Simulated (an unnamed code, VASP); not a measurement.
## BaMg4Sn3 in VASP and in the unnamed code

```
Ba Mg Sn
1.0
     4.89931    0.00000    0.00000
     0.00000    4.89931    0.00000
     0.00000    0.00000    9.24773
Ba Mg Sn
1 4 3
Direct
  0.00000 0.00000 0.00000
  0.00000 0.50000 0.31879
  0.50000 0.00000 0.31879
  0.00000 0.50000 0.68121
  0.50000 0.00000 0.68121
  0.00000 0.00000 0.50000
  0.50000 0.50000 0.14723
  0.50000 0.50000 0.85277
```

The cell was built by a generator and needn't be a form met in nature.

Alike in both runs: task single point; functional PBE; k mesh 4 × 4 × 2; no spin polarisation.

|  | VASP | unnamed code |
| --- | --- | --- |
| version | VASP 6.6.1 | unnamed code |
| potentials or method | VASP PAW PBE potentials, release 64 (Ba_sv, Mg, Sn_d) | PAW plane waves |
| plane-wave cutoff (eV) | 520 | 420 |
| occupations | fermi-dirac, width 0.1 eV | fermi-dirac |
| valence electrons in the cell | 60 | 92 |

The unnamed code gave:

```
gap on the k mesh at the Fermi level (eV)       : none
pressure (GPa)                                  : 1.2
largest component of the traceless stress (GPa) : 0.76
rms of the force components (eV/Å)              : 0.259
```

Q: What did VASP give for the same quantities?

A: gap on the k mesh at the Fermi level (eV): none; pressure (GPa): 1.3; largest component of the traceless stress (GPa): 0.75; rms of the force components (eV/Å): 0.266.

Atom by atom the forces differ by 0.008 eV/Å (rms over components). A gap of «none» marks a metal or a gap that the smearing closes. The two sets of potentials don't hold the same shells in valence.

Spin-orbit coupling is left out, which matters for the levels of Ba.

How long it took:

|  | VASP | unnamed code |
| --- | --- | --- |
| wall time | not given | 9.3 s |
| run on | 1 core | 1 thread |
| processor | AMD EPYC 7R43 (Zen 3) | Arm Neoverse V1 |
| launch command | `mpirun -np 1 vasp_std > vasp.out` | `dft run input.yaml --threads 1 --pin off --max-ram 2560MiB --backend cpu --events-out ev --progress --plain --runs-dir out` |

Each time is that of a single run on a host shared with other jobs, which can slow it. A time includes anything else that the run computed. The unnamed code was a development build. These times show the scale of the cost.
